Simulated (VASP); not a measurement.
# A VASP study of Te (r2SCAN + rVV10): structure first, properties next, part 4 of 7

How well does r2SCAN + rVV10 reproduce what experiment finds for Te? The cell is relaxed first, and properties follow on it. The start is a cell from a database of measured crystal structures.

VASP 6.6.1, plane waves and PAW; the level of theory is named at each step.

So far, gap on the k-mesh (eV): 0.336 in steps 2, 3, 4 and 6. The relaxed cell has a = 4.483, c = 5.945 Å (conventional setting).

### Step 7. Zone-centre phonons (r2SCAN + rVV10)

Level of this step: r2SCAN with rVV10; plane waves and PAW (Te) (VASP).

Zone-centre modes test whether the atoms sit at a minimum within this cell. IBRION = 6 takes the force constants from differences of forces between displaced cells, so the forces must be tight.

Input file INCAR:

```
SYSTEM = Te
PREC = Accurate
ENCUT = 400
EDIFF = 1E-08
NELM = 100
ISMEAR = 0
SIGMA = 0.05
LREAL = .FALSE.
ALGO = Normal
METAGGA = R2SCAN
LUSE_VDW = .TRUE.
IVDW_NL = 2
BPARAM = 11.95
CPARAM = 0.0093
LASPH = .TRUE.
NBANDS = 15
LORBIT = 11
LWAVE = .FALSE.
LCHARG = .FALSE.
KPAR = 2
IBRION = 6
NFREE = 2
POTIM = 0.015
ISIF = 2
NSW = 1
```

Input file POSCAR:

```
Te
1.0
    4.4833029524      0.0000000000      0.0000000000
   -2.2416514762      3.8826542496      0.0000000000
    0.0000000000      0.0000000000      5.9449296644
Te
3
Direct
    0.2646617998      0.0000000000      0.3333333333
    0.0000000000      0.2646617998      0.6666666667
    0.7353382002      0.7353382002      0.0000000000
```

Input file KPOINTS:

```
Automatic mesh
0
Gamma
6 6 4
0 0 0
```

PAW data sets: Te (PBE family, release 64).

Launch:

```
$ mpirun -np 2 vasp_std
```

Log:

```text
[... set-up lines as in an earlier step ...]
 entering main loop
       N       E                     dE             d eps       ncg     rms          rms(c)
Total rVV10 correction in eV:      0.4842237    27.8910393
Total rVV10 correction in eV:      0.4842237    27.8910393
[... 5 cycles as in an earlier step ...]
Total rVV10 correction in eV:      0.4823080    27.8910391
Total rVV10 correction in eV:      0.4823080    27.8910391
[... 1 cycle as in an earlier step ...]
Total rVV10 correction in eV:      0.4924048    27.8910391
Total rVV10 correction in eV:      0.4924048    27.8910391
[... 1 cycle as in an earlier step ...]
Total rVV10 correction in eV:      0.4894662    27.8910391
Total rVV10 correction in eV:      0.4894662    27.8910391
[... 1 cycle as in an earlier step ...]
Total rVV10 correction in eV:      0.4896902    27.8910391
Total rVV10 correction in eV:      0.4896902    27.8910391
[... 1 cycle as in an earlier step ...]
Total rVV10 correction in eV:      0.4903013    27.8910391
Total rVV10 correction in eV:      0.4903013    27.8910391
[... 1 cycle as in an earlier step ...]
Total rVV10 correction in eV:      0.4905986    27.8910391
Total rVV10 correction in eV:      0.4905986    27.8910391
[... 1 cycle as in an earlier step ...]
Total rVV10 correction in eV:      0.4906003    27.8910391
Total rVV10 correction in eV:      0.4906003    27.8910391
DAV:  12    -0.757364113623E+02    0.22828E-06   -0.45479E-06   874   0.135E-02    0.596E-03
Total rVV10 correction in eV:      0.4906080    27.8910391
Total rVV10 correction in eV:      0.4906080    27.8910391
DAV:  13    -0.757364110713E+02    0.29104E-06   -0.24845E-07   979   0.390E-03    0.200E-03
Total rVV10 correction in eV:      0.4906077    27.8910391
Total rVV10 correction in eV:      0.4906077    27.8910391
DAV:  14    -0.757364110558E+02    0.15512E-07   -0.20815E-08   815   0.924E-04    0.190E-03
Total rVV10 correction in eV:      0.4906072    27.8910391
Total rVV10 correction in eV:      0.4906072    27.8910391
DAV:  15    -0.757364110533E+02    0.24590E-08   -0.12136E-08   521   0.706E-04
Total rVV10 correction in eV:      0.4906073    27.8910391
Total rVV10 correction in eV:      0.4906073    27.8910391
Total rVV10 correction in eV:      0.4906074    27.8910391
Total rVV10 correction in eV:      0.4906074    27.8910391
   1 F= -.75736411E+02 E0= -.75736411E+02  d E =-.137832E-07
 Found     3 degrees of freedom:
 Finite differences POTIM= 0.01500 DOF=   3
 bond charge predicted
       N       E                     dE             d eps       ncg     rms          rms(c)
Total rVV10 correction in eV:      0.4902598    27.8910391
Total rVV10 correction in eV:      0.4902598    27.8910391
DAV:   1    -0.757353272995E+02    0.10838E-02   -0.92814E-02  1410   0.164E+00    0.142E-01
Total rVV10 correction in eV:      0.4901821    27.8910391
Total rVV10 correction in eV:      0.4901821    27.8910391
DAV:   2    -0.757359367234E+02   -0.60942E-03   -0.28005E-03  1760   0.345E-01    0.349E-02
Total rVV10 correction in eV:      0.4901470    27.8910391
Total rVV10 correction in eV:      0.4901470    27.8910391
DAV:   3    -0.757359459044E+02   -0.91810E-05   -0.46365E-05  1803   0.500E-02    0.357E-02
Total rVV10 correction in eV:      0.4901321    27.8910391
Total rVV10 correction in eV:      0.4901321    27.8910391
DAV:   4    -0.757359470557E+02   -0.11514E-05   -0.22176E-06  1874   0.102E-02    0.271E-02
Total rVV10 correction in eV:      0.4901109    27.8910391
Total rVV10 correction in eV:      0.4901109    27.8910391
DAV:   5    -0.757359474111E+02   -0.35536E-06   -0.32378E-06  1634   0.126E-02    0.539E-03
Total rVV10 correction in eV:      0.4901108    27.8910391
Total rVV10 correction in eV:      0.4901108    27.8910391
DAV:   6    -0.757359475124E+02   -0.10128E-06   -0.14099E-07  2054   0.254E-03    0.285E-03
Total rVV10 correction in eV:      0.4901125    27.8910391
Total rVV10 correction in eV:      0.4901125    27.8910391
DAV:   7    -0.757359477154E+02   -0.20296E-06   -0.23835E-08  1289   0.101E-03    0.714E-04
Total rVV10 correction in eV:      0.4901123    27.8910391
Total rVV10 correction in eV:      0.4901123    27.8910391
DAV:   8    -0.757359477169E+02   -0.15630E-08   -0.30797E-09   971   0.417E-04
Total rVV10 correction in eV:      0.4901120    27.8910391
Total rVV10 correction in eV:      0.4901120    27.8910391
Total rVV10 correction in eV:      0.4901121    27.8910391
Total rVV10 correction in eV:      0.4901121    27.8910391
   2 F= -.75735948E+02 E0= -.75735948E+02  d E =-.134451E-07
[...]
3 F= -.75736067E+02 E0= -.75736067E+02  d E =-.141087E-07
[...]
4 F= -.75736123E+02 E0= -.75736123E+02  d E =-.195153E-07
[...]
5 F= -.75736123E+02 E0= -.75736123E+02  d E =-.195152E-07
[...]
6 F= -.75735786E+02 E0= -.75735786E+02  d E =-.215413E-07
 Finite differences progress:
  Degree of freedom:   3/  3
  Displacement:        1/  2
  Total:               5/  6
 bond charge predicted
       N       E                     dE             d eps       ncg     rms          rms(c)
Total rVV10 correction in eV:      0.4906196    27.8910390
Total rVV10 correction in eV:      0.4906196    27.8910390
DAV:   1    -0.757337522572E+02    0.20336E-02   -0.22995E-01  2322   0.249E+00    0.354E-01
Total rVV10 correction in eV:      0.4906172    27.8910391
Total rVV10 correction in eV:      0.4906172    27.8910391
DAV:   2    -0.757356791558E+02   -0.19269E-02   -0.93513E-03  2966   0.609E-01    0.173E-01
Total rVV10 correction in eV:      0.4906156    27.8910391
Total rVV10 correction in eV:      0.4906156    27.8910391
DAV:   3    -0.757357725979E+02   -0.93442E-04   -0.45258E-04  2889   0.134E-01    0.933E-02
Total rVV10 correction in eV:      0.4906148    27.8910391
Total rVV10 correction in eV:      0.4906148    27.8910391
DAV:   4    -0.757357825856E+02   -0.99877E-05   -0.26539E-05  3088   0.351E-02    0.423E-02
Total rVV10 correction in eV:      0.4906139    27.8910391
Total rVV10 correction in eV:      0.4906139    27.8910391
DAV:   5    -0.757357863105E+02   -0.37249E-05   -0.62751E-06  2938   0.178E-02    0.875E-03
Total rVV10 correction in eV:      0.4906133    27.8910391
Total rVV10 correction in eV:      0.4906133    27.8910391
DAV:   6    -0.757357866030E+02   -0.29245E-06   -0.71739E-07  2931   0.603E-03    0.268E-03
Total rVV10 correction in eV:      0.4906131    27.8910391
Total rVV10 correction in eV:      0.4906131    27.8910391
DAV:   7    -0.757357866168E+02   -0.13823E-07   -0.56422E-08  2875   0.172E-03    0.771E-04
Total rVV10 correction in eV:      0.4906131    27.8910391
Total rVV10 correction in eV:      0.4906131    27.8910391
DAV:   8    -0.757357866254E+02   -0.85782E-08   -0.18871E-08  1961   0.920E-04
Total rVV10 correction in eV:      0.4906131    27.8910391
Total rVV10 correction in eV:      0.4906131    27.8910391
Total rVV10 correction in eV:      0.4906131    27.8910391
Total rVV10 correction in eV:      0.4906131    27.8910391
   7 F= -.75735787E+02 E0= -.75735787E+02  d E =-.215378E-07
 Finite differences progress:
  Degree of freedom:   3/  3
  Displacement:        2/  2
  Total:               6/  6
```

Elapsed: 7.9 min, on 2 MPI ranks of Intel Xeon 6975P-C (Granite Rapids), shared host; peak memory 0.74 GiB; 16 min of CPU time.

From OUTCAR (step 7):

```text
   NELECT =      18.0000    total number of electrons

 E-fermi :   5.7474

 k-point     1 :       0.0000    0.0000    0.0000
  band No.  band energies     occupation
    ...
      5       2.7089      2.00000
      6       2.7143      2.00000
      7       3.8685      2.00000
      8       3.8690      2.00000
      9       4.7541      2.00000
     10       6.6939      0.00000
     11       6.7315      0.00000
     12       7.3612      0.00000
     13      10.8797      0.00000
     14      10.9058      0.00000
    ...

  Total       -0.0188496     -0.0197274     -0.0189058      0.0420040      0.0006347      0.1025473
  in kB       -0.2918356     -0.3054261     -0.2927066      0.6503215      0.0098273      1.5876733
  external PRESSURE =      -0.2966561 kB  Pullay stress =       0.0000000 kB

 POSITION                                       TOTAL-FORCE (eV/Angst)
 -----------------------------------------------------------------------------------
      1.18656      0.00000      1.96664        -0.002735      0.011235      0.083420
     -0.59328      1.02759      3.96329         0.011112     -0.008653     -0.040856
      1.64837      2.85506      0.00000        -0.008377     -0.002582     -0.042564
 -----------------------------------------------------------------------------------
    total drift:                                0.000032      0.000039      0.000077

  FREE ENERGIE OF THE ION-ELECTRON SYSTEM (eV)
  ---------------------------------------------------
  free  energy   TOTEN  =       -75.7357866254 eV

  energy  without entropy=      -75.7357866038  energy(sigma->0) =      -75.73578661

 Eigenvectors and eigenvalues of the dynamical matrix
 ----------------------------------------------------

   1 f  =    4.123662 THz    25.909736 2PiTHz  137.550575 cm-1    17.054090 meV
             X         Y         Z           dx          dy          dz
      1.186559  0.000000  1.981643     0.079986   -0.165851   -0.697135
     -0.593280  1.027590  3.963286    -0.183636    0.013809    0.639454
      1.648372  2.855064  0.000000     0.103765    0.152282    0.057681

   2 f  =    4.123662 THz    25.909736 2PiTHz  137.550575 cm-1    17.054090 meV
             X         Y         Z           dx          dy          dz
      1.186559  0.000000  1.981643    -0.166011   -0.079909   -0.335887
     -0.593280  1.027590  3.963286     0.013649    0.183713   -0.435793
      1.648372  2.855064  0.000000     0.152122   -0.103688    0.771680

   3 f  =    3.566230 THz    22.407284 2PiTHz  118.956626 cm-1    14.748735 meV
             X         Y         Z           dx          dy          dz
      1.186559  0.000000  1.981643    -0.577350   -0.000000    0.000000
     -0.593280  1.027590  3.963286     0.288675   -0.500000    0.000000
      1.648372  2.855064  0.000000     0.288675    0.500000   -0.000000

   4 f  =    2.629812 THz    16.523598 2PiTHz   87.721098 cm-1    10.876025 meV
             X         Y         Z           dx          dy          dz
      1.186559  0.000000  1.981643     0.274106   -0.473692    0.225412
     -0.593280  1.027590  3.963286    -0.547282   -0.000883   -0.225750
      1.648372  2.855064  0.000000     0.272876    0.474055    0.000338

   5 f  =    2.629812 THz    16.523598 2PiTHz   87.721098 cm-1    10.876025 meV
             X         Y         Z           dx          dy          dz
      1.186559  0.000000  1.981643    -0.473345   -0.274306    0.130532
     -0.593280  1.027590  3.963286    -0.000537    0.547082    0.129947
      1.648372  2.855064  0.000000     0.474402   -0.273076   -0.260479

   6 f  =    2.611554 THz    16.408881 2PiTHz   87.112081 cm-1    10.800517 meV
             X         Y         Z           dx          dy          dz
      1.186559  0.000000  1.981643    -0.000000    0.577350   -0.000513
     -0.593280  1.027590  3.963286    -0.500000   -0.288675   -0.000513
      1.648372  2.855064  0.000000     0.500000   -0.288675   -0.000513

   7 f/i=    0.001109 THz     0.006969 2PiTHz    0.036996 cm-1     0.004587 meV
             X         Y         Z           dx          dy          dz
      1.186559  0.000000  1.981643    -0.306908   -0.488937   -0.000177
     -0.593280  1.027590  3.963286    -0.306661   -0.489068    0.000185
      1.648372  2.855064  0.000000    -0.306898   -0.489217   -0.000008

   8 f/i=    0.001109 THz     0.006969 2PiTHz    0.036996 cm-1     0.004587 meV
             X         Y         Z           dx          dy          dz
      1.186559  0.000000  1.981643     0.489211   -0.306736   -0.000111
     -0.593280  1.027590  3.963286     0.489080   -0.306983   -0.000098
      1.648372  2.855064  0.000000     0.488931   -0.306747    0.000209

   9 f/i=    0.002320 THz     0.014579 2PiTHz    0.077396 cm-1     0.009596 meV
             X         Y         Z           dx          dy          dz
      1.186559  0.000000  1.981643     0.000000    0.000513    0.577350
     -0.593280  1.027590  3.963286    -0.000444   -0.000256    0.577350
      1.648372  2.855064  0.000000     0.000444   -0.000256    0.577350

 ELASTIC MODULI CONTR FROM IONIC RELAXATION (kBar)
 Direction    XX          YY          ZZ          XY          YZ          ZX
 --------------------------------------------------------------------------------
 XX        -281.4413   -113.2475   -240.9168     -0.0000   -122.1155     -0.0000
 YY        -113.2475   -281.4413   -240.9168      0.0000    122.1155      0.0000
 ZZ        -240.9168   -240.9168   -294.1097     -0.0000     -0.0000     -0.0000
 XY          -0.0000      0.0000     -0.0000    -84.0969     -0.0000   -122.1159
 YZ        -122.1155    122.1155      0.0000     -0.0000   -206.2356     -0.0000
 ZX          -0.0000      0.0000     -0.0000   -122.1159     -0.0000   -206.2367
 --------------------------------------------------------------------------------

[... 9 parts as in an earlier step ...]

[... 8 further parts left out ...]
```

CONTCAR:

```
Te
   1.00000000000000
     4.4833029523999999    0.0000000000000000    0.0000000000000000
    -2.2416514761999999    3.8826542495999998    0.0000000000000000
     0.0000000000000000    0.0000000000000000    5.9449296644000000
  Te
     3
Direct
     0.2646617998000025    0.0000000000000000    0.3308101747688163
     0.0000000000000000    0.2646617998000025    0.6666666667000030
     0.7353382001999975    0.7353382001999975    0.0000000000000000
```

The last energy, forces, stress and levels in OUTCAR belong to the last displaced cell, not to the cell of POSCAR.

This step gave:

```yaml
bands: 15
irreducible_k_points: 24
pressure_of_the_cell: -0.03295 GPa
largest_force_of_the_cell: 0.003922 eV/Å
```

Transverse limit, no LO-TO splitting. Modes at Γ:

```
mode  frequency (cm⁻¹)  symmetry
   1              -0.1  acoustic
   2               0.0  acoustic
   3               0.0  acoustic
   4              87.1        A2
   5              87.7         E
   6              87.7         E
   7             119.0        A1
   8             137.6         E
   9             137.6         E
```

Displacements in mode 4 (87.1 cm⁻¹), the largest set to 1:
```
Te1  0.00  1.00  0.00
Te2 -0.87 -0.50  0.00
Te3  0.87 -0.50  0.00
```

Displacements in mode 9 (137.6 cm⁻¹), the largest set to 1:
```
Te1  0.11 -0.24 -1.00
Te2 -0.26  0.02  0.92
Te3  0.15  0.22  0.08
```

The three acoustic modes lie within 0.1 cm⁻¹ of zero, and all others are real. By the characters of their eigenvectors the optical modes sort into (cm⁻¹) Raman active: E 88, A1 119, E 138; infrared active: A2 87, E 88, E 138.

(Continued in part 5 of 7.)

[Lines on the potential files, build, host, timing and source positions are cut from VASP's logs without a mark.]

[Logs are printed without paths, hosts, clocks, repeated set-up lines and the standing remarks that a program may print on its own settings, such as how far it seeks lower states.]

[Hosts, paths, dates, database ids (printed as entryN), source tags and the programs' standing remarks are cut or masked in the printed files.]

[A measured line is paired with the nearest computed mode of its activity, which favours agreement.]

[In band tables of VASP the shares of atoms and orbitals are scaled to a sum of 1 inside the atoms' spheres.]
